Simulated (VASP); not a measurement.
Collinear spin orders of NiO (space group Fm-3m), each at the geometry relaxed in the ferromagnetic state (one order's cell is shown).

Input:

```yaml
crystal:
  lattice:
    - [0.00000, 2.09879, 2.09879]
    - [2.09879, 0.00000, 2.09879]
    - [2.09879, 2.09879, 0.00000]
  atoms:
    - { symbol: Ni, position: [0.00000, 0.00000, 0.00000] }
    - { symbol: O, position: [0.50000, 0.50000, 0.50000] }
```

Level of theory: PBE GGA + U (Dudarev), VASP's PBE PAW potentials (set 64) (plane waves; VASP). Numerical set-up: 520 eV cut-off, 12×12×12 Γ-centred mesh, Gaussian smearing of 0.050 eV, potentials Ni O, U − J: Ni 6.20 eV.

The cells have different k-meshes, which leaves a few meV/atom of noise. The run has a spin-polarised start.

### Question
Which of these orders lies lowest, and by how much: moments alternating along a1 (doubled cell); ferromagnetic?

### Answer
The order «moments alternating along a1 (doubled cell)» lies lowest, by 36.4 meV/atom.
```tsv
order	energy over the lowest (meV/atom)	largest site moment (μB)
moments alternating along a1 (doubled cell)	0.0	1.75
ferromagnetic	36.4	1.82
```

The structure comes from a computed database's NiO entry (Fm-3m); how it stands against other phases isn't given here. It was relaxed first.
